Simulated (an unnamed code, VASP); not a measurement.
# ZrS2: VASP beside the unnamed code

Wanted: the spread between two codes on one cell, functional and k mesh. Of the first pair: The structure shown is the start of the unnamed-code relaxation below; VASP solves that cell, so the two are compared at the walk's first step.

Main program and level: unnamed code; plane waves, with VASP 6.6.1 beside it; r2SCAN with D3(BJ).

**1. Set-up**

It takes space group P-3m1 (No. 164, trigonal). The conventional cell has a = 3.600 Å, b = 3.600 Å, c = 5.830 Å, α = 90.00°, β = 90.00°, γ = 120.00°. Nearest to S lie 3 Zr at 2.53 Å. Nearest to Zr lie 6 S at 2.53 Å. Farther neighbours and most contacts between anions are not listed.

**2. The unnamed code: relaxation, r2SCAN with D3(BJ)**

The unnamed code runs on its default PAW (the set named soft_2) files.

The two programs are compared at the cell with which this relaxation starts, whose forces are those of its first step.

Contents of input.yaml:

```yaml
crystal:
  lattice:
    - [3.6, 0.0, 0.0]
    - [-1.8, 3.1176914536, 0.0]
    - [0.0, 0.0, 5.83]
  atoms:
    - { symbol: S, position: [0.3333333333, 0.6666666667, 0.0] }
    - { symbol: Zr, position: [0.0, 0.0, 0.2487135506] }
    - { symbol: S, position: [0.6666666667, 0.3333333333, 0.4974271012] }
kpoints:
  mp_grid: { grid: [8, 8, 4] }
scf:
  occupations: { method: fixed }
  max_iter: 120
hamiltonian:
  xc: r2scan
  dispersion: d3bj
output: {}
relax:
  f_tol: 0.01
  max_steps: 40
  cell: { fix: [a, b, angles] }
```

Launch:

```
$ dft run input.yaml --threads 4 --pin off --max-ram 10240MiB --backend cpu --events-out ev --progress --plain --runs-dir out
```

Numbers of over 12 decimals in the logs are rounded to 6 here.

Output:

```text
Warning: the engine holds no damping parameters fitted to this dispersion correction and functional, so the run takes those fitted to r2scan beside the three-body term, which d3bj leaves out (hamiltonian.dispersion, under Limitations)
Engine: dft, x86_64-unknown-linux-gnu
Pseudopotentials: kind: paw
Pseudopotential: S, paw, valence charge 6, recommended cutoff 500 eV (meta_gga), S.paw
Pseudopotential: Zr, paw, valence charge 12, recommended cutoff 500 eV (meta_gga), Zr.paw
Functional definition: r2SCAN
  parameter k0 = 0.174
  parameter k1 = 0.065
  parameter a1 = 4.9479
  exchange = r2scan_x(k0 = k0, k1 = k1, a1 = a1)
  correlation = r2scan_c
Crystal: 3 atoms, lattice volume = 65.434 Å³
Basis set: ecut = 500 eV, 1701 PW (Γ), exchange–correlation on 108×108×180 points (64 copies of the dense FFT grid, shifted against one another)
Bands: 16, of which v1, the nominal top of the filled ones, is band 12 counted from 1 (11 counted from 0)
Symmetry: 12 space group operations
Space group: P-3m1 (ITA 164), of the structure as read, at distance tolerance 4.0e-5 Å
k-points: 35 of 256
Non-local potential: S, projectors of the file, l = 0: 2, l = 1: 2, l = 2: 2
Non-local potential: Zr, projectors of the file, l = 0: 3, l = 1: 2, l = 2: 2, l = 3: 2
PAW form: soft (Blöchl's): semilocal exchange-correlation on the pseudo side does not see the compensation charge
PAW frozen core: S, regenerated for the run's functional (the file was generated under x = pbe(κ = 0.804, μ = 0.219515), c = pbe(β = 0.066725))
PAW frozen core: Zr, regenerated for the run's functional (the file was generated under x = pbe(κ = 0.804, μ = 0.219515), c = pbe(β = 0.066725))
PAW one-centre angular grid: S, 302 points (default); XC on 160 Gauss nodes
PAW one-centre angular grid: Zr, 590 points (default); XC on 160 Gauss nodes
Initial density: superposition of atomic densities (neutral atoms: chi_scale 0, normalization atom), corrected by the library's trained network
Initial wavefunctions: pseudopotential atomic-orbital guess
Functional: x = r2scan, c = r2scan; τ floored in thin density (d = 2e-4 eV/Å³)
SCF iter   1: F=—  HF=-6012.467640 eV  |F-HF|=—  |Δ(HF+E_count)|=         —  Δρ=7.66e-3  dr2=7.37e-2  dr2_τ=3.95e-2  ethr=1.77e-3  ⟨swp⟩=5.0  Hψ=2811  notcnv=0  defer=67
preconditioner: auto → Resta (q_TF=auto, 2.308 Å⁻¹)  ε∞=5.5  [insulator: Δε(μ)=1.197 eV  Ē_g=8.661 eV  n_scr=22 (ndim 8)  ℏωp=18.4 eV  f_vac=0.013  ε∞_Penn≈5.5]
SCF iter   2: F=—  HF=-6012.495340 eV  |F-HF|=—  |Δ(HF+E_count)|=   2.77e-2  Δρ=3.75e-3  dr2=9.04e-3  dr2_τ=1.25e-3  ethr=3.07e-4  ⟨swp⟩=3.0  Hψ=1332  notcnv=0  defer=68
SCF iter   3: F=—  HF=-6012.494764 eV  |F-HF|=—  |Δ(HF+E_count)|=   5.75e-4  Δρ=1.20e-3  dr2=6.62e-4  dr2_τ=3.95e-5  ethr=3.77e-5  ⟨swp⟩=2.6  Hψ=934  notcnv=0  defer=70
SCF iter   4: F=—  HF=-6012.494854 eV  |F-HF|=—  |Δ(HF+E_count)|=   8.98e-5  Δρ=1.60e-4  dr2=2.33e-5  dr2_τ=1.54e-6  ethr=2.76e-6  ⟨swp⟩=2.5  Hψ=898  notcnv=0  defer=70
SCF iter   5: F=—  HF=-6012.494867 eV  |F-HF|=—  |Δ(HF+E_count)|=   1.30e-5  Δρ=3.83e-5  dr2=7.37e-7  dr2_τ=3.11e-8  ethr=9.71e-8  ⟨swp⟩=2.4  Hψ=870  notcnv=0
SCF iter   6: F=-6012.494868 eV  HF=-6012.494868 eV  |F-HF|=5.64e-9  |Δ(HF+E_count)|=   3.97e-7  Δρ=5.79e-6  dr2=4.13e-8  dr2_τ=1.50e-9  ethr=4.17e-10  ⟨swp⟩=4.9  Hψ=2076  notcnv=0
SCF 1 converged in 6 iterations: F = -6012.494868 eV  dr2 = 4.13e-8
  greatest PAW one-centre occupation: 0.989 electrons in one spin orbital (limit 2), on the Zr atom at site 1 (counted from 0), in its partial waves of l = 1
relax step   1: F+E_penalty+E_count = -6012.49486766 eV  Δ(F+E_penalty+E_count) = +0.000e0 eV  max|allowed force component| = 2.831e-1 eV/Å  Δτ_max = 0.0000 Å  P = +3.893 GPa  Ω = 65.434 Å³  fix = [a, b, alpha, beta, gamma]  reactions: a +4.739, b +4.739 GPa  (6 SCF iters, dr2 threshold 1.00e-7 eV, accepted)
[...]
relax step   2: F+E_penalty+E_count = -6012.49312969 eV  Δ(F+E_penalty+E_count) = +1.738e-3 eV  max|allowed force component| = 3.306e-1 eV/Å  Δτ_max = 0.0391 Å  P = +0.947 GPa  Ω = 65.795 Å³  energy of the carried Pulay correction = -8.735e-5 eV  fix = [a, b, alpha, beta, gamma]  (5 SCF iters, dr2 threshold 3.00e-7 eV, rejected (line search))
[...]
relax step   3: F+E_penalty+E_count = -6012.50137015 eV  Δ(F+E_penalty+E_count) = -6.502e-3 eV  max|allowed force component| = 2.686e-2 eV/Å  Δτ_max = 0.0130 Å  P = +2.591 GPa  Ω = 65.745 Å³  energy of the carried Pulay correction = -7.537e-5 eV  fix = [a, b, alpha, beta, gamma]  reactions: a +3.681, b +3.681 GPa  (8 SCF iters, accepted)
[...]
relax step   4: F+E_penalty+E_count = -6012.50161146 eV  Δ(F+E_penalty+E_count) = -2.413e-4 eV  max|allowed force component| = 6.098e-4 eV/Å  Δτ_max = 0.0056 Å  P = +2.336 GPa  Ω = 66.139 Å³  energy of the carried Pulay correction = -1.701e-4 eV  fix = [a, b, alpha, beta, gamma]  reactions: a +3.509, b +3.509 GPa  (5 SCF iters, dr2 threshold 3.00e-7 eV, accepted)
[...]
relax step   5: F+E_penalty+E_count = -6012.50177822 eV  Δ(F+E_penalty+E_count) = -1.668e-4 eV  max|allowed force component| = 5.757e-4 eV/Å  Δτ_max = 0.0000 Å  P = +2.337 GPa  Ω = 66.139 Å³  fix = [a, b, alpha, beta, gamma]  reactions: a +3.510, b +3.510 GPa  stress off target by 7.22e-3 GPa on what of the cell is left free  SCF on the basis re-selected at this cell (its energy is not comparable with the rows above)  (5 SCF iters)
basis re-selected at this cell: Δ(F+E_penalty+E_count) = -1.668e-4 eV, ΔP = +0.001 GPa vs the last step (what re-selecting the basis moved, of the pressure what is left beyond the Pulay correction that the steps carried, after the strain that the cell walked since its last selection, with what the two solves' SCF thresholds leave and, on support functions, any second-order correction that the steps lacked; it is no m [...]
SCF converged after 5 iterations
Free energy (F): -6012.501778 eV
Harris-Foulkes:  -6012.501778 eV  (|F-HF|=1.00e-11)
Internal energy: -6012.501778 eV  (E = F + TS)
E sigma→0 (E₀):  -6012.501778 eV
Fermi energy:    7.226736 eV
--- Per-component energies (eV) ---
  E_band       = -173.044180
  E_kinetic    = 547.421370
  E_local      = -1277.474882  (includes V_loc(G=0)·N_el)
  E_nonlocal   = 133.726618
  E_hartree    = 447.042694
  E_xc         = -340.987119
  E_vxc        = -402.113670  (∫ρ·V_xc dr)
  E_paw        = -4189.110554  (= ΣΔE_a)
  E_vpaw       = -89.856558  (= ΣTr[D̂ρ^β])
  E_aug_tail   = 0.000012  (compensation charges beyond the density's cutoff)
  E_vtau       = 21.167522  (kinetic-family band-sum trace: ∫τ·v_τ [+ j·A + Jᵃ·Aᵃ] dr)
  E_ewald      = -1332.222809
  E_disp       = -0.512833  (pairwise vdW)
  E_core_change = -0.384275  (= ΣΔE_core)
  E_smearing   = -0.000000  (= −TS)
  E_closure    = -0.000000  (closes the sum)
  Σ components = -6012.501778   (vs F -6012.501778, Δ=0.00e0)
--- Forces (eV/Å), atoms counted from 1 ---
  atom   1  S     -0.00000000    -0.00000000    -0.00057571
  atom   2  Zr    -0.00000000    -0.00000000     0.00000000
  atom   3  S      0.00000000     0.00000000     0.00057571
  max |Σ_I F_I| component: 1.85e-17 eV/Å
--- Stress (GPa, compression-positive) ---
        3.509644      -0.000000      -0.000000
       -0.000000       3.509644       0.000000
       -0.000000       0.000000      -0.007225
  P = ⅓ Tr σ = 2.3374 GPa (23.374 kbar)
--- Relaxed structure (4 steps of the walk, 3 accepted, 1 SCFs on fresh bases) ---
  F+E_penalty+E_count = -6012.50177822 eV   max|allowed force component| = 5.757e-4 eV/Å   (the final SCF, on the basis selected at the relaxed cell)
  cell:  # Å, volume = 66.1388 Å³
    - [3.600000, 0, 0]
    - [-1.800000, 3.117691, 0]
    - [0, 0, 5.892788]
  atoms:
    - { symbol: S, position: [0.333333, 0.666667, -0.001268] }
    - { symbol: Zr, position: [0, 0, 0.248714] }
    - { symbol: S, position: [0.666667, 0.333333, 0.498695] }
```

Elapsed: 5.5 s, on 4 threads of AMD EPYC 7B13 (Zen 3), shared host; peak memory 0.6 GiB.

Reading the cycles: dr2 is the Hartree energy of the density residual (eV), the measure of convergence; HF is the Harris–Foulkes estimate of the energy, which meets the free energy F at convergence.

**3. VASP: single point, r2SCAN with D3(BJ), start cell, pair 1**

The same cell, functional and mesh now go to VASP, with its own data sets.

Lines of VASP's logs that name or quote its potential files are left out.

Contents of INCAR:

```
SYSTEM = ZrS2
PREC = Accurate
ENCUT = 440
EDIFF = 1E-06
NELM = 120
ISMEAR = 0
SIGMA = 0.01
LREAL = .FALSE.
ALGO = Normal
METAGGA = R2SCAN
IVDW = 12
VDW_S6 = 1
VDW_S8 = 0.78981345
VDW_A1 = 0.49484001
VDW_A2 = 5.73083694
LASPH = .TRUE.
NBANDS = 18
LORBIT = 11
LWAVE = .FALSE.
LCHARG = .FALSE.
ISIF = 2
GGA_COMPAT = .FALSE.
EFERMI = MIDGAP
LMIXTAU = .TRUE.
KPAR = 2
```

Contents of POSCAR:

```
ZrS2
1.0
    3.6000000000      0.0000000000      0.0000000000
   -1.8000000000      3.1176910000      0.0000000000
    0.0000000000      0.0000000000      5.8300000000
S Zr
2 1
Direct
    0.3333333868      0.6666667736      0.0000000000
    0.6666666132      0.3333332264      0.4974271012
    0.0000000000      0.0000000000      0.2487135506
```

Contents of KPOINTS:

```
Automatic mesh
0
Gamma
8 8 4
0 0 0
```

Potentials, in the order of the species: S and Zr_sv (PBE family, release 64).

Launch:

```
$ mpirun -np 2 vasp_std
```

Output:

```text
[banner, memory and clock lines left out]
running    2 mpi-ranks, on    1 nodes
 distrk:  each k-point on    1 cores,    2 groups
 distr:  one band on    1 cores,    1 groups

 POSCAR found type information on POSCAR S Zr
 POSCAR found :  2 types and       3 ions
|                                                                             |
|               ----> ADVICE to this user running VASP <----                  |
|                                                                             |
|     You enforced a specific xc type in the INCAR file but a different       |
|     [... a line on the potential file left out ...]
|     I HOPE YOU KNOW WHAT YOU ARE DOING!                                     |
|                                                                             |

 LDA part: xc-table for (None), standard interpolation
 POSCAR, INCAR and KPOINTS ok, starting setup
 FFT: planning ... GRIDC
 FFT: planning ... GRID_SOFT
 FFT: planning ... GRID
 WAVECAR not read
 entering main loop
       N       E                     dE             d eps       ncg     rms          rms(c)
DAV:   1     0.127418849454E+03    0.12742E+03   -0.11431E+04  1260   0.111E+03
DAV:   2    -0.418861875311E+02   -0.16931E+03   -0.16583E+03  1620   0.293E+02
DAV:   3    -0.537632291818E+02   -0.11877E+02   -0.11817E+02  2172   0.628E+01
DAV:   4    -0.541329359757E+02   -0.36971E+00   -0.36885E+00  1816   0.108E+01
DAV:   5    -0.541477174246E+02   -0.14781E-01   -0.14776E-01  1896   0.161E+00    0.191E+01
DAV:   6    -0.463037626938E+02    0.78440E+01   -0.78313E+00  1726   0.199E+01    0.896E+00
DAV:   7    -0.431112104150E+02    0.31926E+01   -0.19166E+00  1482   0.968E+00    0.301E+00
DAV:   8    -0.435642544048E+02   -0.45304E+00   -0.20303E+00  1444   0.914E+00    0.308E+00
DAV:   9    -0.443424243767E+02   -0.77817E+00   -0.18635E-01  1376   0.371E+00    0.173E+00
DAV:  10    -0.440832432915E+02    0.25918E+00   -0.51699E-01  1316   0.561E+00    0.550E-01
DAV:  11    -0.440898368494E+02   -0.65936E-02   -0.16407E-02  1592   0.102E+00    0.347E-01
DAV:  12    -0.440801119923E+02    0.97249E-02   -0.62504E-03  1590   0.607E-01    0.352E-01
DAV:  13    -0.440924292277E+02   -0.12317E-01   -0.91760E-03  1324   0.798E-01    0.138E-01
DAV:  14    -0.440927859139E+02   -0.35669E-03   -0.10978E-03  1372   0.309E-01    0.943E-02
DAV:  15    -0.440928550880E+02   -0.69174E-04   -0.48603E-04  1338   0.188E-01    0.355E-02
DAV:  16    -0.440931217905E+02   -0.26670E-03   -0.53825E-04  1346   0.167E-01    0.527E-02
DAV:  17    -0.440931658777E+02   -0.44087E-04   -0.76264E-05  1456   0.575E-02    0.161E-02
DAV:  18    -0.440931435595E+02    0.22318E-04   -0.98773E-06  1444   0.209E-02    0.844E-03
DAV:  19    -0.440931419882E+02    0.15713E-05   -0.18156E-06  1066   0.143E-02    0.537E-03
DAV:  20    -0.440931205594E+02    0.21429E-04   -0.18860E-06  1030   0.143E-02    0.168E-03
DAV:  21    -0.440931196119E+02    0.94750E-06   -0.13689E-07   696   0.382E-03
   1 F= -.44611355E+02 E0= -.44611355E+02  d E =0.000000E+00
```

(Continued in part 2 of 2.)

[Lines on the potential files, build, host, timing and source positions are cut from VASP's logs without a mark.]

[Logs are printed without paths, hosts, clocks, repeated set-up lines and the standing remarks that a program may print on its own settings, such as how far it seeks lower states.]

[Hosts, paths, dates, database ids (printed as entryN), source tags and the programs' standing remarks are cut or masked in the printed files.]

[VASP runs that did not converge can be left out without a line of their own.]
